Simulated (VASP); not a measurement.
# NaSi2P3 (R-3m) in VASP: relaxation of cell and atoms with PBE

Aim: the relaxation of cell and atoms of NaSi2P3 with PBE.

Program: VASP 6.6.1. These are calculated values, not measurements. Logs are shortened: lines on timing, memory, paths and dates and some standing lists are left out, and cuts for length are marked.

### Step 1. The cell of the first run

The structure is trigonal, space group R-3m (No. 166). The conventional cell has a = 5.729 Å, b = 5.729 Å, c = 12.508 Å, α = 90.00°, β = 90.00°, γ = 120.00°. Within 3.4 Å of Na (site symmetry -3m) lie 2 Si at 2.59 Å and 6 P at 3.33 Å. Within 2.6 Å of Si (site symmetry 3m) lie 1 P at 1.99 Å and 1 Na at 2.59 Å. Within 2.2 Å of P (site symmetry 3m) lie 1 P at 1.67 Å and 1 Si at 1.99 Å. P (site symmetry -3m) has 2 P at 1.67 Å within 2.2 Å.

The cell was generated, and may not be a known phase.

### Step 2. Relaxation of cell and atoms, PBE

Contents of INCAR:

```
SYSTEM = NaSi2P3
PREC = Accurate
ENCUT = 500
EDIFF = 1E-7
ISMEAR = 0
SIGMA = 0.2
LREAL = .FALSE.
LASPH = .TRUE.
NELM = 120
ALGO = Normal
ISIF = 3
LWAVE = .FALSE.
LCHARG = .FALSE.
GGA = PE
IBRION = 2
NSW = 36
EDIFFG = -0.08
GGA_COMPAT = .FALSE.
NELMIN = 4
```

Contents of KPOINTS:

```
regular mesh
0
G
  4 4 4
  0 0 0
```

Contents of POSCAR:

```
NaSi2P3
1.0
    2.8645425900      1.6538444300      4.1693936900
   -2.8645425900      1.6538444300      4.1693936900
    0.0000000000     -3.3076888700      4.1693936900
Na Si P
1 2 3
Direct
    0.0000000000      0.0000000000      0.0000000000
    0.2069775000      0.2069775000      0.2069775000
    0.7930225000      0.7930225000      0.7930225000
    0.6336932300      0.6336932300      0.6336932300
    0.3663067700      0.3663067700      0.3663067700
    0.5000000000      0.5000000000      0.5000000000
```

Potentials or basis: VASP PAW PBE potentials, release 64 (Na_pv, Si, P).

Launch:

```bash
> cat potpaw_PBE.64/Na_pv/POTCAR potpaw_PBE.64/Si/POTCAR potpaw_PBE.64/P/POTCAR > POTCAR
> mpirun -np 1 vasp_std > vasp.out
```

OUTCAR:

```text
SYSTEM = NaSi2P3
   PREC = Accurate
   ENCUT = 500
   EDIFF = 1E-7
   ISMEAR = 0
   LREAL = .FALSE.
   LASPH = .TRUE.
   NELM = 120
   ISIF = 3
   GGA = PE
   IBRION = 2
   NSW = 36
   EDIFFG = -0.08
   NELMIN = 4

 ion  position               nearest neighbor table
   1  0.000  0.000  0.000-   2 2.59   3 2.59
   2  0.207  0.207  0.207-   5 1.99   1 2.59
   3  0.793  0.793  0.793-   4 1.99   1 2.59
   4  0.634  0.634  0.634-   6 1.67   3 1.99
   5  0.366  0.366  0.366-   6 1.67   2 1.99
   6  0.500  0.500  0.500-   4 1.67   5 1.67

  LATTYP: Found a trigonal (rhomboedric) cell.
 ALAT       =     5.3220906973
 COS(alpha) =     0.4206032960

  Lattice vectors:

 A1 = (   2.8645425900,   1.6538444300,   4.1693936900)
 A2 = (  -2.8645425900,   1.6538444300,   4.1693936900)
 A3 = (   0.0000000000,  -3.3076888700,   4.1693936900)

Analysis of symmetry for initial positions (statically):
=====================================================================
 Subroutine PRICEL returns:
 Original cell was already a primitive cell.

 Routine SETGRP: Setting up the symmetry group for a
 trigonal (rhombohedral) supercell.

 Subroutine GETGRP returns: Found 12 space group operations
 (whereof 12 operations were pure point group operations)
 out of a pool of 12 trial point group operations.

The static configuration has the point symmetry D_3d.

Analysis of symmetry for dynamics (positions and initial velocities):
=====================================================================
 Subroutine PRICEL returns:
 Original cell was already a primitive cell.

 Routine SETGRP: Setting up the symmetry group for a
 trigonal (rhombohedral) supercell.

 Subroutine GETGRP returns: Found 12 space group operations
 (whereof 12 operations were pure point group operations)
 out of a pool of 12 trial point group operations.

The dynamic configuration has the point symmetry D_3d.

 Subroutine INISYM returns: Found 12 space group operations
 (whereof 12 operations are pure point group operations),
 and found     1 'primitive' translations

----------------------------------------------------------------------------------------

                                     Primitive cell

  volume of cell :     118.5152

  direct lattice vectors                    reciprocal lattice vectors
     2.864542590  1.653844430  4.169393690     0.174547937  0.100775299  0.079947675
    -2.864542590  1.653844430  4.169393690    -0.174547937  0.100775299  0.079947675
     0.000000000 -3.307688870  4.169393690     0.000000000 -0.201550597  0.079947675

  length of vectors
     5.322090697  5.322090697  5.322090698     0.216827752  0.216827752  0.216827752

  position of ions in fractional coordinates (direct lattice)
     0.000000000  0.000000000  0.000000000
     0.206977500  0.206977500  0.206977500
     0.793022500  0.793022500  0.793022500
     0.633693230  0.633693230  0.633693230
     0.366306770  0.366306770  0.366306770
     0.500000000  0.500000000  0.500000000

  ion indices of the primitive-cell ions
   primitive index   ion index
                 1           1
                 2           2
                 3           3
                 4           4
                 5           5
                 6           6

----------------------------------------------------------------------------------------

 KPOINTS: regular mesh

Automatic generation of k-mesh.
 Grid dimensions read from file:
 generate k-points for:    4    4    4

 Generating k-lattice:

  Cartesian coordinates                     Fractional coordinates (reciprocal lattice)
     0.043636984  0.025193825  0.019986919     0.250000000 -0.000000000  0.000000000
    -0.043636984  0.025193825  0.019986919    -0.000000000  0.250000000  0.000000000
     0.000000000 -0.050387649  0.019986919     0.000000000  0.000000000  0.250000000

  Length of vectors
     0.054206938  0.054206938  0.054206938

  Shift w.r.t. Gamma in fractional coordinates (k-lattice)
     0.000000000  0.000000000  0.000000000

 Subroutine IBZKPT returns following result:
 ===========================================

 Found     13 irreducible k-points:

 Following reciprocal coordinates:
            Coordinates               Weight
  0.000000  0.000000  0.000000      1.000000
  0.250000  0.000000  0.000000      6.000000
  0.500000  0.000000  0.000000      3.000000
  0.250000  0.250000  0.000000      6.000000
  0.500000  0.250000  0.000000     12.000000
 -0.250000  0.250000  0.000000      6.000000
  0.500000  0.500000  0.000000      3.000000
  0.250000  0.250000  0.250000      2.000000
  0.500000  0.250000  0.250000      6.000000
 -0.250000  0.250000  0.250000      6.000000
  0.500000  0.500000  0.250000      6.000000
 -0.250000  0.500000  0.250000      6.000000
  0.500000  0.500000  0.500000      1.000000
   k-points           NKPTS =     13   k-points in BZ     NKDIM =     13   number of bands    NBANDS=     19
   number of dos      NEDOS =    301   number of ions     NIONS =      6
   total plane-waves  NPLWV =  64000
   dimension x,y,z NGX =    40 NGY =   40 NGZ =   40
   dimension x,y,z NGXF=    80 NGYF=   80 NGZF=   80
   ions per type =               1   2   3
   NGX,Y,Z   is equivalent  to a cutoff of  12.49, 12.49, 12.49 a.u.
   NGXF,Y,Z  is equivalent  to a cutoff of  24.99, 24.99, 24.99 a.u.
 SYSTEM =  NaSi2P3
   PREC   = accura    normal or accurate (medium, high low for compatibility)
   ISTART =      0    job   : 0-new  1-cont  2-samecut
   ICHARG =      2    charge: 1-file 2-atom 10-const
   ISPIN  =      1    spin polarized calculation?
   LNONCOLLINEAR =      F non collinear calculations
   LSORBIT =      F    spin-orbit coupling
   LASPH  =      T    aspherical Exc in radial PAW
   ENCUT  =  500.0 eV  36.75 Ry    6.06 a.u.   9.70  9.70  9.70*2*pi/ulx,y,z
   NELM   =    120;   NELMIN=  4; NELMDL= -5     # of ELM steps
   EDIFF  = 0.1E-06   stopping-criterion for ELM
   LREAL  =      F    real-space projection
   EDIFFG = -.8E-01   stopping-criterion for IOM
   NSW    =     36    number of steps for IOM
   IBRION =      2    ionic relax: 0-MD 1-quasi-New 2-CG
   NFREE  =      1    steps in history (QN), initial steepest desc. (CG)
   ISIF   =      3    stress and relaxation
   ISYM   =      2    0-nonsym 1-usesym 2-fastsym
   POTIM  = 0.5000    time-step for ionic-motion
   TEBEG  =    0.0;   TEEND  =   0.0 temperature during run
   PSTRESS=    0.0 pullay stress
   NELECT =      30.0000    total number of electrons
   NUPDOWN=      -1.0000    fix difference up-down
   EMIN   =  10.00;   EMAX   =-10.00  energy-range for DOS
   EFERMI =   0.00;   METHOD = LEGACY
   ISMEAR =     0;   SIGMA  =   0.20  broadening in eV -4-tet -1-fermi 0-gaus
   EFERMI_NEDOS =   21; number of points for ismear=-14 and -15
   IALGO  =     38    algorithm
   IMIX   =      4    mixing-type and parameters
     AMIX     =   0.40;   BMIX     =  1.00
     AMIX_MAG =   1.60;   BMIX_MAG =  1.00
  volume/ion in A,a.u.               =      19.75       133.30
  Fermi-wavevector in a.u.,A,eV,Ry     =   1.035596  1.956994 14.591704  1.072460
  Thomas-Fermi vector in A             =   2.169947
   LORBIT       =      0    0 simple, 1 ext, 2 COOP (PROOUT), +10 PAW based schemes
   GGA     = PE    functional components
   LHFCALC =     F    Hartree Fock is set to
   AEXX    =    0.0000 exact exchange contribution
   IVDW    =     0    specifies the selected vdW correction
   LEPSILON=     F    determine dielectric tensor
   LRPA    =     F    only Hartree local field effects (RPA)
 conjugate gradient relaxation of ions
 non-spin polarized calculation
 Gauss-broadening in eV      SIGMA  =   0.20
  energy-cutoff  :      500.00
  volume of cell :      118.52
 maximum number of plane-waves:      3029
 NGX is ok and might be reduce to    40
   NGX = 19   NGY = 19   NGZ = 19

--------------------------------------- Ionic step        1  -------------------------------------------

 number of electron      30.0000003 magnetization

 Free energy of the ion-electron system (eV)
  ---------------------------------------------------
  ext. energy  EPLUGINS =         0.00000000
  ---------------------------------------------------
  free energy    TOTEN  =       -17.89930105 eV

  energy without entropy =      -17.86352144  energy(sigma->0) =      -17.88141124

------------------------ aborting loop because EDIFF is reached ----------------------------------------

  FORCE on cell =-STRESS in cart. coord.  units (eV):
  Direction    XX          YY          ZZ          XY          YZ          ZX
  --------------------------------------------------------------------------------------
  -------------------------------------------------------------------------------------
  Total        0.5417247      0.5417247     67.2416969      0.0000000     -0.0000001      0.0000000
  in kB        7.3234397      7.3234397    909.0235872      0.0000000     -0.0000007      0.0000000
  external PRESSURE =     307.8901555 kB  Pullay stress =       0.0000000 kB
[... 101 lines left out ...]
  FREE ENERGIE OF THE ION-ELECTRON SYSTEM (eV)
  ---------------------------------------------------
  free  energy   TOTEN  =       -22.4393673465 eV

  energy  without entropy=      -22.3230574754  energy(sigma->0) =      -22.38121241

 E-fermi :   4.0941     XC(G=0):  -9.1590

 val. band max:        4.0473845657   @ k =   0.0000   0.0000   0.0000
 cond. band min:       4.1963149622   @ k =   0.5000   0.5000   0.5000
 fundamental gap:      0.1489303965
 Fermi energy:         4.0940705856

 k-point     1 :       0.0000    0.0000    0.0000
  band No.  band energies     occupation
      1     -19.5856      2.00000
      2     -19.5407      2.00000
      3     -19.5407      2.00000
      4      -8.0891      2.00000
      5      -4.9052      2.00000
      6      -4.6555      2.00000
[... 263 lines left out ...]
      6      -5.0767      2.00000
[... 11 lines left out ...]
     18       4.6493      0.00009
     19       4.6493      0.00009

 E-fermi :   4.9636     XC(G=0):  -9.5341

 val. band max:        4.9541068732   @ k =   0.5000   0.0000   0.0000
 cond. band min:       4.9782071612   @ k =   0.2500   0.2500   0.0000
 fundamental gap:      0.0241002879
 Fermi energy:         4.9635847151

 k-point     1 :       0.0000    0.0000    0.0000
  band No.  band energies     occupation
      1     -18.6625      2.00000
      2     -18.6244      2.00000
      3     -18.6244      2.00000
      4      -7.7504      2.00000
      5      -4.1020      2.00000
      6      -3.9235      2.00000
[... 263 lines left out ...]
      6      -4.1485      2.00000
[... 11 lines left out ...]
     18       5.3632      0.00472
     19       5.3632      0.00472

[... ionic steps 4 to 19 ...]

--------------------------------------- Ionic step       20  -------------------------------------------

 number of electron      29.9999993 magnetization

------------------------ aborting loop because EDIFF is reached ----------------------------------------
[... 75 lines left out ...]
--------------------------------------- Ionic step       22  -------------------------------------------

 number of electron      29.9999991 magnetization

 Free energy of the ion-electron system (eV)
  ---------------------------------------------------
  ext. energy  EPLUGINS =         0.00000000
  ---------------------------------------------------
  free energy    TOTEN  =       -26.24110651 eV

  energy without entropy =      -26.20727748  energy(sigma->0) =      -26.22419199

 E-fermi :   6.7694     XC(G=0): -10.2655

 val. band max:        6.6739539938   @ k =   0.5000   0.2500   0.0000
 cond. band min:       6.9313229930   @ k =   0.2500   0.2500   0.2500
 fundamental gap:      0.2573689992
 Fermi energy:         6.7694127444

 k-point     1 :       0.0000    0.0000    0.0000
  band No.  band energies     occupation
      1     -17.0273      2.00000
      2     -17.0273      2.00000
      3     -16.9972      2.00000
      4      -6.9006      2.00000
      5      -3.8361      2.00000
      6      -1.7618      2.00000
[... 308 lines left out ...]
  FREE ENERGIE OF THE ION-ELECTRON SYSTEM (eV)
  ---------------------------------------------------
  free  energy   TOTEN  =       -26.2411065111 eV

  energy  without entropy=      -26.2072774774  energy(sigma->0) =      -26.22419199

 reached required accuracy - stopping structural energy minimisation
```

Run time: 7.8 min. Hardware: 1 thread of Intel Xeon 8481C, shared host; peak memory 0.25 GiB.

What came out:

| Property | Result |
| --- | --- |
| Free energy | -26.2411 eV |
| Relaxed volume | 17.01 Å³/atom |
| Relaxed cell | a = 6.051 Å, b = 6.051 Å, c = 6.051 Å, α = 45.33°, β = 45.33°, γ = 45.33° |
| Space group after relaxing (to 0.1 Å) | R-3m (No. 166) |
| Energy gained by relaxing | 1390.3 meV/atom |
| Ionic steps | 22 |
| Pressure after relaxing | -0.3 GPa |
| Largest force after relaxing | 0.034 eV/Å |
| Band gap on the k mesh | zero (bands 15 and 16 overlap by 3.44 eV) |

Forces in eV/Å, atoms in the order of the input:
```
Na   0.000  0.000  0.000
Si   0.000  0.000 -0.034
Si   0.000  0.000  0.034
P    0.000  0.000 -0.015
P    0.000  0.000  0.015
P    0.000  0.000  0.000
```

Stress tensor (GPa, compression positive):
```
-0.12  0.00  0.00
 0.00 -0.12  0.00
 0.00  0.00 -0.66
```

The path:
```csv
step,energy change (eV),largest force (eV/Å),pressure (GPa),volume (Å³)
1,0.0000,12.7073,30.79,118.52
2,-4.2912,0.5385,-8.66,184.18
3,-4.5401,0.3990,-8.49,178.70
4,-4.7853,0.2804,-8.30,173.67
5,-6.0655,1.6196,-3.59,146.00
6,-6.0649,1.8088,-1.36,141.61
7,-6.0768,1.6675,-2.95,144.57
8,-6.7004,0.2863,-7.32,137.78
9,-6.8805,0.8253,-8.50,133.44
10,-7.4141,0.9505,-6.75,121.83
11,-7.8465,1.1564,-2.63,107.91
12,-6.8766,1.2756,19.21,82.94
13,-7.8998,1.1819,-0.86,104.04
14,-7.9108,1.1949,0.50,101.45
15,-7.9964,1.0962,0.78,100.55
16,-8.1657,0.8064,2.42,97.81
17,-8.1748,0.5984,3.75,96.45
18,-8.2550,0.3631,2.78,97.77
19,-8.3296,0.2481,0.92,100.89
20,-8.3375,0.1309,0.24,101.58
21,-8.3394,0.0377,-0.31,102.16
22,-8.3418,0.0343,-0.30,102.03
```

Final structure:
```
Na Si P
1.0
     2.33143    1.34605    5.41875
    -2.33143    1.34605    5.41875
     0.00000   -2.69211    5.41875
Na Si P
1 2 3
Direct
  0.00000 0.00000 0.00000
  0.18377 0.18377 0.18377
  0.81623 0.81623 0.81623
  0.67185 0.67185 0.67185
  0.32815 0.32815 0.32815
  0.50000 0.50000 0.50000
```

Caveat: the highest band is partly filled, so the run has too few bands; the relaxation stopped at a loose force limit of 0.08 eV/Å, so its end isn't a converged minimum.

The gap in the log of VASP goes by the Fermi energy; the results here count the filled bands.